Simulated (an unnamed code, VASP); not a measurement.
**InGa3As4: VASP beside the unnamed code**

One calculation is typed for both programs; each brings its own data sets. How far apart do they land? The cell is generated by rule, not measured, and may not be a known phase. The cell is taken from a series of runs on this material, whose earlier steps may have relaxed, scaled, displaced or heated it; both programs get it as it stands.

Main program and level: unnamed code; plane waves, with VASP 6.6.1 beside it; PBEsol.

## Step 1: The structure

It takes space group P-43m (No. 215, cubic). The conventional cell has a = 5.768 Å, b = 5.768 Å, c = 5.768 Å, α = 90.00°, β = 90.00°, γ = 90.00°. Ga has 4 As at 2.47 Å nearest. Nearest to As lie 3 Ga at 2.47 Å and 1 In at 2.59 Å. Nearest to In lie 4 As at 2.59 Å. Farther neighbours are not listed.

Coordinates:

```cif
data_structure
_symmetry_space_group_name_H-M 'P 1'
_symmetry_Int_Tables_number 1
_cell_length_a 5.7684
_cell_length_b 5.7684
_cell_length_c 5.7684
_cell_angle_alpha 90.000
_cell_angle_beta 90.000
_cell_angle_gamma 90.000
_cell_volume 191.94
loop_
_atom_site_label
_atom_site_type_symbol
_atom_site_fract_x
_atom_site_fract_y
_atom_site_fract_z
_atom_site_occupancy
Ga1 Ga 0.50000 0.50000 0.00000 1
Ga2 Ga 0.50000 0.00000 0.50000 1
Ga3 Ga 0.00000 0.50000 0.50000 1
As4 As 0.25947 0.25947 0.25947 1
As5 As 0.74053 0.74053 0.25947 1
As6 As 0.74053 0.25947 0.74053 1
As7 As 0.25947 0.74053 0.74053 1
In8 In 0.00000 0.00000 0.00000 1
```

## Step 2: VASP: relaxation of cell and atoms, PBEsol, pair 1

The relaxed volume is the usual yardstick between codes: in a stiff, nearly cubic crystal its relative difference is about their pressure difference at one cell divided by the bulk modulus.

Lines of VASP's logs that name or quote its potential files are left out.

INCAR

```
SYSTEM = InGa3As4
PREC = Accurate
ENCUT = 500
EDIFF = 1E-07
NELM = 120
ISMEAR = 0
SIGMA = 0.02
LREAL = .FALSE.
ALGO = Normal
GGA = PS
NBANDS = 44
LORBIT = 11
LWAVE = .FALSE.
LCHARG = .FALSE.
ISIF = 3
IBRION = 2
NSW = 80
EDIFFG = -0.005
LASPH = .TRUE.
GGA_COMPAT = .FALSE.
NELMIN = 4
KPAR = 2
```

POSCAR

```
InGa3As4
1.0
    5.7683610000      0.0000000000      0.0000000000
    0.0000000000      5.7683610000      0.0000000000
    0.0000000000      0.0000000000      5.7683610000
Ga As In
3 4 1
Direct
    0.5000000867      0.5000000867      0.0000000000
    0.5000000867      0.0000000000      0.5000000867
    0.0000000000      0.5000000867      0.5000000867
    0.2594659037      0.2594659037      0.2594659037
    0.7405340963      0.7405340963      0.2594659037
    0.7405340963      0.2594659037      0.7405340963
    0.2594659037      0.7405340963      0.7405340963
    0.0000000000      0.0000000000      0.0000000000
```

KPOINTS

```
Automatic mesh
0
Gamma
6 6 6
0 0 0
```

PAW data sets: Ga_d, As and In_d (PBE family, release 64).

Launch:

```bash
$ mpirun -np 2 vasp_std
```

Numbers of over 12 decimals in the logs are rounded to 6 here.

Log:

```text
[banner, memory and clock lines left out]
running    2 mpi-ranks, on    1 nodes
 distrk:  each k-point on    1 cores,    2 groups
 distr:  one band on    1 cores,    1 groups

 POSCAR found type information on POSCAR GaAsIn
 POSCAR found :  3 types and       8 ions
|                                                                             |
|               ----> ADVICE to this user running VASP <----                  |
|                                                                             |
|     You enforced a specific xc type in the INCAR file but a different       |
|     [... a line on the potential file left out ...]
|     I HOPE YOU KNOW WHAT YOU ARE DOING!                                     |
|                                                                             |

 LDA part: xc-table for (Slater+PW92), standard interpolation
 POSCAR, INCAR and KPOINTS ok, starting setup
 FFT: planning ... GRIDC
 FFT: planning ... GRID_SOFT
 FFT: planning ... GRID
 WAVECAR not read
 entering main loop
       N       E                     dE             d eps       ncg     rms          rms(c)
DAV:   1     0.641261812831E+03    0.64126E+03   -0.31686E+04  1800   0.212E+03
DAV:   2     0.711494863935E+02   -0.57011E+03   -0.55587E+03  1880   0.556E+02
DAV:   3    -0.296976910835E+02   -0.10085E+03   -0.98365E+02  2032   0.191E+02
DAV:   4    -0.363055925677E+02   -0.66079E+01   -0.65537E+01  2244   0.472E+01
DAV:   5    -0.365097010774E+02   -0.20411E+00   -0.20383E+00  2612   0.870E+00    0.684E+00
DAV:   6    -0.357487736573E+02    0.76093E+00   -0.14155E+00  2512   0.143E+01    0.383E+00
DAV:   7    -0.356334046181E+02    0.11537E+00   -0.66995E-01  2444   0.433E+00    0.106E+00
DAV:   8    -0.356281405230E+02    0.52641E-02   -0.11361E-01  2188   0.349E+00    0.364E-01
DAV:   9    -0.356279061528E+02    0.23437E-03   -0.97918E-03  2260   0.126E+00    0.176E-01
DAV:  10    -0.356282712147E+02   -0.36506E-03   -0.18517E-03  2452   0.259E-01    0.139E-01
DAV:  11    -0.356284052345E+02   -0.13402E-03   -0.20521E-04  2172   0.101E-01    0.429E-02
DAV:  12    -0.356283927480E+02    0.12487E-04   -0.44668E-05  2176   0.592E-02    0.135E-02
DAV:  13    -0.356283938091E+02   -0.10611E-05   -0.94150E-06  2380   0.148E-02    0.444E-03
DAV:  14    -0.356283936881E+02    0.12099E-06   -0.13795E-06  2096   0.713E-03    0.180E-03
DAV:  15    -0.356283937635E+02   -0.75457E-07   -0.16592E-07  1292   0.219E-03
   1 F= -.35628394E+02 E0= -.35628393E+02  d E =-.356284E+02
 curvature:   0.00 expect dE= 0.000E+00 dE for cont linesearch  0.000E+00
 trial: gam= 0.00000 g(F)=  0.365E-06 g(S)=  0.267E-03 ort = 0.000E+00 (trialstep = 0.100E+01)
 search vector abs. value=  0.268E-03
 bond charge predicted
       N       E                     dE             d eps       ncg     rms          rms(c)
DAV:   1    -0.356313281484E+02   -0.29345E-02   -0.51559E-02  2256   0.275E+00    0.317E-01
DAV:   2    -0.356290889813E+02    0.22392E-02   -0.58457E-03  2260   0.104E+00    0.142E-01
DAV:   3    -0.356285174045E+02    0.57158E-03   -0.11641E-03  2288   0.408E-01    0.334E-02
DAV:   4    -0.356284775836E+02    0.39821E-04   -0.18254E-04  2120   0.124E-01    0.204E-02
DAV:   5    -0.356284692769E+02    0.83067E-05   -0.13069E-05  2392   0.325E-02    0.121E-02
DAV:   6    -0.356284677844E+02    0.14925E-05   -0.36571E-06  2280   0.168E-02    0.167E-03
DAV:   7    -0.356284677890E+02   -0.46493E-08   -0.26575E-07  1452   0.425E-03
   2 F= -.35628468E+02 E0= -.35628464E+02  d E =-.740255E-04
 trial-energy change:   -0.000074  1 .order   -0.000089   -0.000268    0.000090
 step:   0.6958(harm=  0.7488)  dis= 0.00003  next Energy=   -35.628482 (dE=-0.881E-04)
 bond charge predicted
       N       E                     dE             d eps       ncg     rms          rms(c)
DAV:   1    -0.356287481740E+02   -0.28039E-03   -0.47735E-03  2244   0.834E-01    0.968E-02
DAV:   2    -0.356285394989E+02    0.20868E-03   -0.54503E-04  2280   0.320E-01    0.433E-02
DAV:   3    -0.356284880190E+02    0.51480E-04   -0.10707E-04  2288   0.123E-01    0.103E-02
DAV:   4    -0.356284855554E+02    0.24635E-05   -0.16871E-05  2140   0.375E-02    0.624E-03
DAV:   5    -0.356284854251E+02    0.13038E-06   -0.11902E-06  2264   0.995E-03    0.353E-03
DAV:   6    -0.356284855856E+02   -0.16055E-06   -0.30497E-07  1372   0.525E-03    0.464E-04
DAV:   7    -0.356284855678E+02    0.17835E-07   -0.23089E-08  1024   0.152E-03
   3 F= -.35628486E+02 E0= -.35628483E+02  d E =-.918042E-04
 curvature:  -0.36 expect dE=-0.234E-07 dE for cont linesearch -0.860E-09
 trial: gam= 0.00324 g(F)=  0.638E-07 g(S)=  0.158E-08 ort =-0.802E-06 (trialstep = 0.939E+00)
 search vector abs. value=  0.630E-07
 reached required accuracy - stopping structural energy minimisation
```

From OUTCAR (step 2):

```text
ion  position               nearest neighbor table
   1  0.500  0.500  0.000-   5 2.47   6 2.47   7 2.47   4 2.47
   2  0.500  0.000  0.500-   6 2.47   5 2.47   7 2.47   4 2.47
   3  0.000  0.500  0.500-   7 2.47   6 2.47   5 2.47   4 2.47
   4  0.259  0.259  0.259-   1 2.47   2 2.47   3 2.47   8 2.59
   5  0.741  0.741  0.259-   1 2.47   2 2.47   3 2.47   8 2.59
   6  0.741  0.259  0.741-   2 2.47   1 2.47   3 2.47   8 2.59
   7  0.259  0.741  0.741-   3 2.47   2 2.47   1 2.47   8 2.59
   8  0.000  0.000  0.000-   4 2.59   5 2.59   6 2.59   7 2.59

  LATTYP: Found a simple cubic cell.
 ALAT       =     5.7683610000

 Subroutine GETGRP returns: Found 24 space group operations
 (whereof 24 operations were pure point group operations)

The static configuration has the point symmetry T_d .

 Found     20 irreducible k-points:

   k-points           NKPTS =     20   k-points in BZ     NKDIM =     20   number of bands    NBANDS=     44

   dimension x,y,z NGX =    42 NGY =   42 NGZ =   42
   dimension x,y,z NGXF=    84 NGYF=   84 NGZF=   84

   ENCUT  =  500.0 eV  36.75 Ry    6.06 a.u.  10.52 10.52 10.52*2*pi/ulx,y,z

   NELECT =      72.0000    total number of electrons

 k-points in reciprocal lattice and weights: Automatic mesh
   0.00000000  0.00000000  0.00000000       0.005
   0.16666667  0.00000000  0.00000000       0.028
   0.33333333  0.00000000  0.00000000       0.028
   0.50000000  0.00000000  0.00000000       0.014
   0.16666667  0.16666667  0.00000000       0.056
   0.33333333  0.16666667  0.00000000       0.111
   0.50000000  0.16666667  0.00000000       0.056
   0.33333333  0.33333333  0.00000000       0.056
   0.50000000  0.33333333  0.00000000       0.056
[...]
0.50000000  0.50000000  0.33333333       0.028
   0.50000000  0.50000000  0.50000000       0.005

 average (electrostatic) potential at core
       1 -66.1521       2 -66.1521       3 -66.1521       4 -50.0766       5 -50.0766
       6 -50.0766       7 -50.0766       8 -96.8362

 E-fermi :   3.9365

 k-point     1 :       0.0000    0.0000    0.0000
  band No.  band energies     occupation
    ...
     32       1.3824      2.00000
     33       1.3824      2.00000
     34       3.8954      1.99628
     35       3.8955      1.99628
     36       3.8955      1.99628
     37       3.9724      0.01117
     38       5.3128      0.00000
     39       5.3128      0.00000
     40       5.3128      0.00000
     41       5.4629      0.00000
    ...

 k-point     2 :       0.1667    0.0000    0.0000
  band No.  band energies     occupation
    ...
     32       1.4519      2.00000
     33       1.4519      2.00000
     34       2.5811      2.00000
     35       3.6098      2.00000
     36       3.6098      2.00000
     37       5.1874      0.00000
     38       5.2978      0.00000
     39       5.7835      0.00000
     40       5.7835      0.00000
     41       5.9093      0.00000
    ...

 k-point     3 :       0.3333    0.0000    0.0000
  band No.  band energies     occupation
    ...
     32       1.2672      2.00000
     33       1.7627      2.00000
     34       1.7627      2.00000
     35       2.9878      2.00000
     36       2.9878      2.00000
     37       5.4609      0.00000
     38       6.0526      0.00000
     39       6.6888      0.00000
     40       6.7230      0.00000
     41       7.0006      0.00000
    ...

  Total       -0.0002955     -0.0002955     -0.0002955      0.0000000     -0.0000000      0.0000000
  in kB       -0.0024632     -0.0024632     -0.0024632      0.0000000     -0.0000000      0.0000000
  external PRESSURE =      -0.0024632 kB  Pullay stress =       0.0000000 kB

  energy-cutoff  :      500.00
  volume of cell :      192.23
      direct lattice vectors                 reciprocal lattice vectors
     5.771303201  0.000000000  0.000000000     0.173271091  0.000000000 -0.000000000
    -0.000000000  5.771303201 -0.000000000    -0.000000000  0.173271091  0.000000000
     0.000000000 -0.000000000  5.771303201    -0.000000000  0.000000000  0.173271091

 POSITION                                       TOTAL-FORCE (eV/Angst)
 -----------------------------------------------------------------------------------
      2.88565      2.88565     -0.00000        -0.000000     -0.000000      0.000000
      2.88565      0.00000      2.88565        -0.000000     -0.000000     -0.000000
     -0.00000      2.88565      2.88565         0.000000     -0.000000     -0.000000
      1.49748      1.49748      1.49748        -0.000332     -0.000332     -0.000332
      4.27382      4.27382      1.49748         0.000332      0.000332     -0.000332
      4.27382      1.49748      4.27382         0.000332     -0.000332      0.000332
      1.49748      4.27382      4.27382        -0.000332      0.000332      0.000332
      5.77130      0.00000      0.00000        -0.000000     -0.000000     -0.000000
 -----------------------------------------------------------------------------------
    total drift:                               -0.000360     -0.000360     -0.000360

  FREE ENERGIE OF THE ION-ELECTRON SYSTEM (eV)
  ---------------------------------------------------
  free  energy   TOTEN  =       -35.6284855678 eV

  energy  without entropy=      -35.6284811461  energy(sigma->0) =      -35.62848336

 reached required accuracy - stopping structural energy minimisation

 total charge
# of ion       s       p       d       tot
------------------------------------------
    1        0.884   0.769   9.991  11.644
    2        0.884   0.769   9.991  11.644
    3        0.884   0.769   9.991  11.644
    4        1.217   1.573   0.028   2.818
    5        1.217   1.573   0.028   2.818
    6        1.217   1.573   0.028   2.818
    7        1.217   1.573   0.028   2.818
    8        0.852   0.788   9.889  11.529
--------------------------------------------------
tot          8.371   9.389  39.975  57.735

[... 3 further parts left out ...]
```

The run keeps the 24 symmetry operations of its start, so it cannot find a distortion of lower symmetry.

(Part 1 of 3 ends here.)

[Lines on the potential files, build, host, timing and source positions are cut from VASP's logs without a mark.]

[Logs are printed without paths, hosts, clocks, repeated set-up lines and the standing remarks that a program may print on its own settings, such as how far it seeks lower states.]

[Hosts, paths, dates, database ids (printed as entryN), source tags and the programs' standing remarks are cut or masked in the printed files.]

[VASP runs that did not converge can be left out without a line of their own.]
